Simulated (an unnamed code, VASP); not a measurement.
# PtSe2 in two plane-wave programs

One calculation is typed for both programs; each brings its own data sets. How far apart do they land? The cell is taken from a series of runs on this material, whose earlier steps may have relaxed, scaled, displaced or heated it; both programs get it as it stands.

Main program and level: unnamed code; plane waves, with VASP 6.6.1 beside it; PBE.

### 1. The starting structure

The cell holds 3 atoms: 1 Pt and 2 Se. Cell: a = 3.748 Å, b = 3.861 Å, c = 29.927 Å, α = 90.0°, β = 90.0°, γ = 119.0°. Vacuum lies along c.

Structure file:

```xyz
3
Lattice="3.7482 0.0000 0.0000 -1.8741 3.3758 0.0000 0.0000 0.0000 29.9272" Properties=species:S:1:pos:R:3
Pt    0.0000    0.0000   10.0000
Se    0.0000    2.2275   11.2681
Se    1.8741    1.1483    8.7319
```

### 2. VASP: zone-centre phonons, PBE, pair 1

Second derivatives magnify differences that forces hide, and they need a tight electronic threshold.

Lines of VASP's logs that name or quote its potential files are left out.

The input, INCAR:

```
SYSTEM = PtSe2
PREC = Accurate
ENCUT = 500
EDIFF = 1E-08
NELM = 120
ISMEAR = 0
SIGMA = 0.01
LREAL = .FALSE.
ALGO = Normal
GGA = PE
NBANDS = 17
LASPH = .TRUE.
LORBIT = 11
LWAVE = .FALSE.
LCHARG = .FALSE.
ISIF = 2
IBRION = 8
GGA_COMPAT = .FALSE.
EFERMI = MIDGAP
NELMDL = -8
KPAR = 2
```

The input, POSCAR:

```
PtSe2
1.0
    3.7481554773      0.0000000000      0.0000000000
   -1.8740777386      3.3758377750      0.0000000000
    0.0000000000      0.0000000000     29.9272000000
Pt Se
1 2
Direct
    0.0000000000      0.0000000000      0.3341441899
    0.3299230856      0.6598461712      0.3765159525
    0.6700769144      0.3401538288      0.2917724273
```

The input, KPOINTS:

```
Automatic mesh
0
Gamma
9 9 1
0 0 0
```

PAW data sets: Pt and Se (PBE family, release 64).

The run is started by

```console
mpirun -np 2 vasp_std
```

Numbers of over 12 decimals in the logs are rounded to 6 here.

Log:

```text
[banner, memory and clock lines left out]
running    2 mpi-ranks, on    1 nodes
 distrk:  each k-point on    1 cores,    2 groups
 distr:  one band on    1 cores,    1 groups

 POSCAR found type information on POSCAR PtSe
 POSCAR found :  2 types and       3 ions
 LDA part: xc-table for (Slater+PW92), standard interpolation
 POSCAR, INCAR and KPOINTS ok, starting setup
 FFT: planning ... GRIDC
 FFT: planning ... GRID_SOFT
 FFT: planning ... GRID
 WAVECAR not read
 entering main loop
       N       E                     dE             d eps       ncg     rms          rms(c)
DAV:   1     0.171147452804E+03    0.17115E+03   -0.64947E+03   850   0.866E+02
DAV:   2     0.537147073347E+01   -0.16578E+03   -0.15772E+03  1478   0.153E+02
DAV:   3    -0.147920855873E+02   -0.20164E+02   -0.19979E+02  1100   0.684E+01
DAV:   4    -0.151014840761E+02   -0.30940E+00   -0.30886E+00  1146   0.103E+01
DAV:   5    -0.151073719408E+02   -0.58879E-02   -0.58859E-02  1208   0.128E+00
DAV:   6    -0.151075327967E+02   -0.16086E-03   -0.16084E-03  1232   0.194E-01
DAV:   7    -0.151075399262E+02   -0.71295E-05   -0.71293E-05  1284   0.341E-02
DAV:   8    -0.151075401248E+02   -0.19857E-06   -0.19852E-06  1226   0.418E-03    0.114E+01
DAV:   9    -0.144968331408E+02    0.61071E+00   -0.52168E+00  1014   0.207E+01    0.663E+00
DAV:  10    -0.142990425732E+02    0.19779E+00   -0.14756E+00   955   0.116E+01    0.302E+00
DAV:  11    -0.142574797822E+02    0.41563E-01   -0.10637E-01  1129   0.292E+00    0.727E-01
DAV:  12    -0.142526986831E+02    0.47811E-02   -0.25292E-02  1199   0.136E+00    0.201E-01
DAV:  13    -0.142528728895E+02   -0.17421E-03   -0.16313E-03  1166   0.268E-01    0.155E-01
DAV:  14    -0.142530619949E+02   -0.18911E-03   -0.24385E-04  1109   0.144E-01    0.870E-02
[...]
DAV:  23    -0.142531049805E+02   -0.17074E-05   -0.52778E-08   894   0.103E-03    0.357E-04
DAV:  24    -0.142531062156E+02   -0.12352E-05   -0.13963E-08   895   0.598E-04    0.128E-04
DAV:  25    -0.142531070455E+02   -0.82989E-06   -0.27286E-08   893   0.394E-04    0.954E-05
DAV:  26    -0.142531072628E+02   -0.21727E-06   -0.12102E-09   946   0.196E-04    0.140E-04
DAV:  27    -0.142531074443E+02   -0.18150E-06   -0.98907E-10   900   0.129E-04    0.385E-05
DAV:  28    -0.142531075063E+02   -0.62055E-07    0.52232E-10   860   0.659E-05    0.573E-05
DAV:  29    -0.142531075592E+02   -0.52862E-07    0.15939E-10   780   0.780E-05    0.319E-05
DAV:  30    -0.142531075664E+02   -0.71584E-08    0.82918E-10   884   0.229E-05
   1 F= -.14253108E+02 E0= -.14253108E+02  d E =0.000000E+00
 Linear response reoptimize wavefunctions to high precision
DAV:   1    -0.142531075721E+02   -0.56955E-08    0.82264E-10   761   0.200E-05
DAV:   2    -0.142531075720E+02    0.45475E-11    0.85148E-10   967   0.571E-06
 Linear response DOF=           6
 Linear response progress:
  Degree of freedom:   1/  6
       N       E                     dE             d eps       ncg     rms          rms(c)
RMM:   1    -0.253532520544E+00   -0.25353E+00   -0.25367E-01  1538   0.331E+00
RMM:   2    -0.247047415589E+00    0.64851E-02   -0.76085E-03  1317   0.518E-01    0.207E-01
RMM:   3    -0.246898946298E+00    0.14847E-03   -0.45487E-04  1291   0.128E-01    0.125E-01
RMM:   4    -0.247456151589E+00   -0.55721E-03   -0.74187E-04  1336   0.151E-01    0.228E-02
RMM:   5    -0.247429279068E+00    0.26873E-04   -0.45087E-05  1335   0.414E-02    0.992E-03
RMM:   6    -0.247435310396E+00   -0.60313E-05   -0.88640E-06  1407   0.165E-02    0.183E-03
RMM:   7    -0.247422349757E+00    0.12961E-04   -0.13799E-06  1441   0.650E-03    0.121E-03
RMM:   8    -0.247414406715E+00    0.79430E-05   -0.11786E-07  1408   0.193E-03    0.277E-04
RMM:   9    -0.247411355745E+00    0.30510E-05   -0.19948E-08  1505   0.886E-04    0.214E-04
RMM:  10    -0.247412172104E+00   -0.81636E-06   -0.18135E-08  1466   0.512E-04    0.351E-05
RMM:  11    -0.247412514937E+00   -0.34283E-06   -0.15008E-08  1520   0.113E-04    0.129E-05
RMM:  12    -0.247412669365E+00   -0.15443E-06   -0.61362E-09  1520   0.312E-05    0.172E-06
RMM:  13    -0.247412678512E+00   -0.91464E-08   -0.10254E-08  1583   0.121E-05    0.303E-06
 first order change of Fermi-energy   0.76811E-03
 force on displaced ion       1 direction 1 : -13.761   0.000   0.000
 Linear response progress:
  Degree of freedom:   2/  6
       N       E                     dE             d eps       ncg     rms          rms(c)
RMM:   1    -0.253807398157E+00   -0.25381E+00   -0.25139E-01  1570   0.330E+00
RMM:   2    -0.247394686852E+00    0.64127E-02   -0.75551E-03  1317   0.519E-01    0.206E-01
RMM:   3    -0.247233365557E+00    0.16132E-03   -0.43955E-04  1298   0.126E-01    0.125E-01
RMM:   4    -0.247744345069E+00   -0.51098E-03   -0.69356E-04  1359   0.146E-01    0.223E-02
RMM:   5    -0.247727210099E+00    0.17135E-04   -0.36164E-05  1472   0.366E-02    0.115E-02
RMM:   6    -0.247719718524E+00    0.74916E-05   -0.15751E-05  1481   0.205E-02    0.375E-03
RMM:   7    -0.247719246296E+00    0.47223E-06   -0.85614E-07  1477   0.541E-03    0.105E-03
RMM:   8    -0.247707050075E+00    0.12196E-04   -0.91939E-08  1487   0.157E-03    0.561E-04
RMM:   9    -0.247700924151E+00    0.61259E-05   -0.35828E-08  1521   0.103E-03    0.111E-04
RMM:  10    -0.247701314026E+00   -0.38987E-06   -0.91533E-09  1544   0.250E-04    0.470E-05
[...]
RMM:  13    -0.247702029464E+00   -0.11569E-06   -0.85364E-09  1573   0.278E-05    0.475E-06
RMM:  14    -0.247702008737E+00    0.20727E-07   -0.17805E-08  1560   0.145E-05    0.227E-06
RMM:  15    -0.247701968433E+00    0.40305E-07   -0.42429E-09  1549   0.153E-05    0.159E-06
RMM:  16    -0.247701965056E+00    0.33766E-08   -0.98947E-09  1520   0.126E-05    0.110E-06
 first order change of Fermi-energy   0.30420E-02
 force on displaced ion       1 direction 2 :  -0.000 -12.588   0.396
 Linear response progress:
  Degree of freedom:   3/  6
       N       E                     dE             d eps       ncg     rms          rms(c)
RMM:   1    -0.290744260507E+00   -0.29074E+00   -0.26007E-01  1561   0.333E+00
RMM:   2    -0.283572567292E+00    0.71717E-02   -0.78166E-03  1338   0.559E-01    0.215E-01
RMM:   3    -0.283330795087E+00    0.24177E-03   -0.83092E-04  1422   0.162E-01    0.125E-01
RMM:   4    -0.283753731741E+00   -0.42294E-03   -0.70277E-04  1499   0.144E-01    0.397E-02
RMM:   5    -0.283847819126E+00   -0.94087E-04   -0.64148E-05  1489   0.407E-02    0.179E-02
RMM:   6    -0.283827774279E+00    0.20045E-04   -0.50702E-05  1466   0.359E-02    0.477E-03
RMM:   7    -0.283826067367E+00    0.17069E-05   -0.47257E-06  1485   0.121E-02    0.206E-03
RMM:   8    -0.283796714232E+00    0.29353E-04   -0.23844E-07  1524   0.266E-03    0.435E-04
RMM:   9    -0.283800081617E+00   -0.33674E-05   -0.48093E-09  1529   0.463E-04    0.187E-04
RMM:  10    -0.283799208162E+00    0.87345E-06   -0.96308E-09  1528   0.487E-04    0.960E-05
RMM:  11    -0.283799213601E+00   -0.54389E-08    0.27540E-08  1534   0.204E-04    0.635E-05
 first order change of Fermi-energy   0.24275E-03
 force on displaced ion       1 direction 3 :   0.000   0.395 -15.422
 Linear response progress:
  Degree of freedom:   4/  6
       N       E                     dE             d eps       ncg     rms          rms(c)
RMM:   1    -0.760491110735E-01   -0.76049E-01    0.62306E-02  3335   0.150E+00
RMM:   2    -0.754241112416E-01    0.62500E-03   -0.22310E-03  2208   0.241E-01    0.104E-01
RMM:   3    -0.754045408352E-01    0.19570E-04   -0.91802E-05  2269   0.508E-02    0.597E-02
RMM:   4    -0.754367497725E-01   -0.32209E-04   -0.32045E-05  2381   0.358E-02    0.572E-03
RMM:   5    -0.754290333268E-01    0.77164E-05   -0.98165E-07  2492   0.588E-03    0.201E-03
RMM:   6    -0.754239515283E-01    0.50818E-05   -0.17230E-07  2474   0.227E-03    0.414E-04
RMM:   7    -0.754244844957E-01   -0.53297E-06   -0.70949E-09  2512   0.657E-04    0.183E-04
RMM:   8    -0.754247234991E-01   -0.23900E-06   -0.32532E-08  2508   0.306E-04    0.639E-05
RMM:   9    -0.754246758108E-01    0.47688E-07   -0.60007E-08  2536   0.895E-05    0.345E-05
RMM:  10    -0.754246373116E-01    0.38499E-07   -0.29146E-08  2483   0.776E-05    0.653E-06
RMM:  11    -0.754246556642E-01   -0.18353E-07   -0.61451E-08  2622   0.184E-05    0.362E-06
RMM:  12    -0.754246731634E-01   -0.17499E-07   -0.17124E-08  2503   0.131E-05    0.974E-07
RMM:  13    -0.754246751061E-01   -0.19427E-08   -0.95768E-09  2416   0.934E-06    0.371E-07
 first order change of Fermi-energy  -0.58290E-03
 force on displaced ion       2 direction 1 :  -7.650   0.001  -0.001
 Linear response progress:
  Degree of freedom:   5/  6
       N       E                     dE             d eps       ncg     rms          rms(c)
RMM:   1    -0.769424558287E-01   -0.76942E-01    0.63491E-02  2029   0.150E+00
RMM:   2    -0.762013452572E-01    0.74111E-03   -0.22530E-03  1341   0.245E-01    0.106E-01
RMM:   3    -0.761784671400E-01    0.22878E-04   -0.94466E-05  1383   0.522E-02    0.605E-02
RMM:   4    -0.762153410685E-01   -0.36874E-04   -0.35321E-05  1471   0.372E-02    0.662E-03
RMM:   5    -0.762090501956E-01    0.62909E-05   -0.21417E-06  1538   0.702E-03    0.357E-03
RMM:   6    -0.762014276853E-01    0.76225E-05   -0.42029E-07  1528   0.350E-03    0.965E-04
RMM:   7    -0.761996043040E-01    0.18234E-05   -0.40304E-08  1543   0.110E-03    0.305E-04
RMM:   8    -0.762006496266E-01   -0.10453E-05   -0.12717E-08  1542   0.594E-04    0.817E-05
RMM:   9    -0.762004747867E-01    0.17484E-06    0.40314E-09  1551   0.142E-04    0.427E-05
RMM:  10    -0.762004119352E-01    0.62852E-07   -0.36882E-09  1543   0.702E-05    0.211E-05
RMM:  11    -0.762004179259E-01   -0.59908E-08   -0.63816E-09  1557   0.490E-05    0.548E-06
 first order change of Fermi-energy  -0.46160E+00
 force on displaced ion       2 direction 2 :  -0.000  -7.037   0.164
 Linear response progress:
  Degree of freedom:   6/  6
       N       E                     dE             d eps       ncg     rms          rms(c)
RMM:   1    -0.113103816334E+00   -0.11310E+00    0.52657E-02  1962   0.144E+00
RMM:   2    -0.112016904080E+00    0.10869E-02   -0.21124E-03  1373   0.244E-01    0.147E-01
RMM:   3    -0.111827889238E+00    0.18901E-03   -0.16212E-04  1506   0.581E-02    0.917E-02
RMM:   4    -0.111727666364E+00    0.10022E-03   -0.11389E-04  1527   0.579E-02    0.203E-02
RMM:   5    -0.111739091918E+00   -0.11426E-04   -0.18622E-05  1528   0.223E-02    0.790E-03
RMM:   6    -0.111764138318E+00   -0.25046E-04   -0.16432E-06  1499   0.602E-03    0.254E-03
RMM:   7    -0.111772247843E+00   -0.81095E-05   -0.22513E-07  1540   0.218E-03    0.721E-04
RMM:   8    -0.111772060121E+00    0.18772E-06   -0.56519E-08  1531   0.113E-03    0.319E-04
RMM:   9    -0.111775090041E+00   -0.30299E-05   -0.20404E-08  1493   0.480E-04    0.200E-04
RMM:  10    -0.111778274148E+00   -0.31841E-05   -0.33235E-08  1533   0.570E-04    0.139E-04
RMM:  11    -0.111780126871E+00   -0.18527E-05    0.19492E-09  1569   0.326E-04    0.813E-05
RMM:  12    -0.111780954733E+00   -0.82786E-06    0.74156E-08  1589   0.287E-04    0.364E-05
RMM:  13    -0.111781170188E+00   -0.21545E-06    0.23342E-07  1626   0.158E-04    0.244E-05
RMM:  14    -0.111781225391E+00   -0.55203E-07    0.19832E-07  1648   0.124E-04    0.124E-05
RMM:  15    -0.111781265722E+00   -0.40331E-07   -0.57682E-08  1634   0.560E-05    0.762E-06
RMM:  16    -0.111781276651E+00   -0.10929E-07    0.26236E-08  1648   0.534E-05    0.369E-06
RMM:  17    -0.111781297834E+00   -0.21183E-07   -0.49086E-08  1610   0.337E-05    0.241E-06
RMM:  18    -0.111781308825E+00   -0.10991E-07   -0.45211E-09  1565   0.218E-05    0.123E-06
RMM:  19    -0.111781314795E+00   -0.59695E-08   -0.29698E-08  1544   0.175E-05    0.595E-07
 first order change of Fermi-energy  -0.53086E+00
 force on displaced ion       2 direction 3 :   0.000   0.164  -9.207
 Linear response finished
```

Hardware: 2 MPI ranks of AMD EPYC 9R45 (Zen 5), shared host.

From OUTCAR (step 2):

```text
ion  position               nearest neighbor table
   1  0.000  0.000  0.334-   2 2.54   3 2.54   3 2.54   2 2.54   3 2.56   2 2.56
   2  0.330  0.660  0.377-   1 2.54   1 2.54   1 2.56
   3  0.670  0.340  0.292-   1 2.54   1 2.54   1 2.56

  LATTYP: Found a base centered orthorhombic cell.
 ALAT       =     3.7481554773
 B/A-ratio  =     1.8013328398
 C/A-ratio  =     7.9845140313

 Subroutine GETGRP returns: Found  4 space group operations
 (whereof  2 operations were pure point group operations)

The static configuration has the point symmetry C_1h.
 The point group associated with its full space group is C_2h.

 Found     25 irreducible k-points:

   k-points           NKPTS =     25   k-points in BZ     NKDIM =     25   number of bands    NBANDS=     17

   dimension x,y,z NGX =    28 NGY =   28 NGZ =  224
   dimension x,y,z NGXF=    56 NGYF=   56 NGZF=  448

   ENCUT  =  500.0 eV  36.75 Ry    6.06 a.u.   6.83  7.04 54.56*2*pi/ulx,y,z

   NELECT =      22.0000    total number of electrons

 k-points in reciprocal lattice and weights: Automatic mesh
   0.00000000  0.00000000  0.00000000       0.012
   0.11111111 -0.00000000  0.00000000       0.049
   0.22222222 -0.00000000  0.00000000       0.049
   0.33333333 -0.00000000  0.00000000       0.049
   0.44444444 -0.00000000  0.00000000       0.049
   0.00000000  0.11111111  0.00000000       0.025
   0.11111111  0.11111111  0.00000000       0.049
   0.22222222  0.11111111  0.00000000       0.049
   0.33333333  0.11111111  0.00000000       0.049
[...]
0.00000000  0.44444444  0.00000000       0.025
   0.11111111  0.44444444  0.00000000       0.025

 average (electrostatic) potential at core
       1 -77.9956       2 -62.0252       3 -62.0252

  Total       -0.5682950     -2.2183958     -0.0187629     -0.0000000      0.0001400      0.0000000
  in kB       -2.4044688     -9.3860826     -0.0793864     -0.0000000      0.0005924      0.0000000
  external PRESSURE =      -3.9566459 kB  Pullay stress =       0.0000000 kB

  energy-cutoff  :      500.00
  volume of cell :      378.67
      direct lattice vectors                 reciprocal lattice vectors
     3.748155477  0.000000000  0.000000000     0.266797897  0.148111383  0.000000000
    -1.874077739  3.375837775  0.000000000     0.000000000  0.296222765  0.000000000
     0.000000000  0.000000000 29.927200000     0.000000000  0.000000000  0.033414419

 POSITION                                       TOTAL-FORCE (eV/Angst)
 -----------------------------------------------------------------------------------
      0.00000      0.00000     10.00000         0.000000      0.000000      0.000000
      0.00000      2.22753     11.26807         0.000000      0.000092     -0.001861
      1.87408      1.14830      8.73193        -0.000000     -0.000092      0.001861
 -----------------------------------------------------------------------------------
    total drift:                               -0.000000      0.000002     -0.000018

 Eigenvectors and eigenvalues of the dynamical matrix
 ----------------------------------------------------

   1 f  =    6.583212 THz    41.363543 2PiTHz  219.592327 cm-1    27.225966 meV
             X         Y         Z           dx          dy          dz
      0.000000  0.000000 10.000000     0.000000    0.090714   -0.662678
      0.000000  2.227534 11.268068    -0.000000   -0.071255    0.520804
      1.874078  1.148304  8.731932    -0.000000   -0.071255    0.520804

   2 f  =    6.208581 THz    39.009665 2PiTHz  207.095970 cm-1    25.676616 meV
             X         Y         Z           dx          dy          dz
      0.000000  0.000000 10.000000     0.668779    0.000000    0.000000
      0.000000  2.227534 11.268068    -0.525707   -0.000000   -0.000000
      1.874078  1.148304  8.731932    -0.525707   -0.000000   -0.000000

   3 f  =    5.927024 THz    37.240593 2PiTHz  197.704256 cm-1    24.512193 meV
             X         Y         Z           dx          dy          dz
      0.000000  0.000000 10.000000    -0.000000    0.662395    0.090665
      0.000000  2.227534 11.268068     0.000000   -0.520985   -0.071286
      1.874078  1.148304  8.731932     0.000000   -0.520985   -0.071286

   4 f  =    5.757331 THz    36.174375 2PiTHz  192.043877 cm-1    23.810395 meV
             X         Y         Z           dx          dy          dz
      0.000000  0.000000 10.000000    -0.000000   -0.000000    0.000000
      0.000000  2.227534 11.268068    -0.000000   -0.031813    0.706391
      1.874078  1.148304  8.731932     0.000000    0.031813   -0.706391

   5 f  =    5.103839 THz    32.068364 2PiTHz  170.245733 cm-1    21.107771 meV
             X         Y         Z           dx          dy          dz
      0.000000  0.000000 10.000000     0.000000    0.000000    0.000000
      0.000000  2.227534 11.268068     0.707107    0.000000    0.000000
      1.874078  1.148304  8.731932    -0.707107   -0.000000   -0.000000

   6 f  =    4.902464 THz    30.803087 2PiTHz  163.528585 cm-1    20.274951 meV
             X         Y         Z           dx          dy          dz
      0.000000  0.000000 10.000000     0.000000   -0.000000   -0.000000
      0.000000  2.227534 11.268068     0.000000   -0.706391   -0.031813
      1.874078  1.148304  8.731932    -0.000000    0.706391    0.031813

   7 f/i=    0.000028 THz     0.000176 2PiTHz    0.000935 cm-1     0.000116 meV
             X         Y         Z           dx          dy          dz
      0.000000  0.000000 10.000000     0.000000    0.057226   -0.741185
      0.000000  2.227534 11.268068     0.000000    0.036409   -0.471550
      1.874078  1.148304  8.731932     0.000000    0.036409   -0.471550

   8 f/i=    0.000625 THz     0.003927 2PiTHz    0.020846 cm-1     0.002585 meV
             X         Y         Z           dx          dy          dz
      0.000000  0.000000 10.000000     0.743461   -0.000000    0.000000
      0.000000  2.227534 11.268068     0.472898   -0.000000    0.000000
      1.874078  1.148304  8.731932     0.472898   -0.000000    0.000000

   9 f/i=    0.002274 THz     0.014285 2PiTHz    0.075838 cm-1     0.009403 meV
             X         Y         Z           dx          dy          dz
      0.000000  0.000000 10.000000     0.000000   -0.741438   -0.057285
      0.000000  2.227534 11.268068     0.000000   -0.471351   -0.036362
      1.874078  1.148304  8.731932     0.000000   -0.471351   -0.036362

 ELASTIC MODULI CONTR FROM IONIC RELAXATION (kBar)
 Direction    XX          YY          ZZ          XY          YZ          ZX
 --------------------------------------------------------------------------------
 XX        -128.5269    -74.3813   -120.3500     -0.0000     57.5872      0.0000
 YY         -74.3813   -103.4821   -113.9934     -0.0000    -37.9601     -0.0000
 ZZ        -120.3500   -113.9934   -145.2303     -0.0000      1.6175      0.0000
 XY          -0.0000     -0.0000     -0.0000    -27.9925     -0.0000     54.6976
 YZ          57.5872    -37.9601      1.6175     -0.0000   -109.8886     -0.0000
 ZX           0.0000     -0.0000      0.0000     54.6976     -0.0000   -106.8796
 --------------------------------------------------------------------------------
```

(Part 1 of 2 ends here.)

[Lines on the potential files, build, host, timing and source positions are cut from VASP's logs without a mark.]

[Logs are printed without paths, hosts, clocks, repeated set-up lines and the standing remarks that a program may print on its own settings, such as how far it seeks lower states.]

[Hosts, paths, dates, database ids (printed as entryN), source tags and the programs' standing remarks are cut or masked in the printed files.]

[VASP runs that did not converge can be left out without a line of their own.]
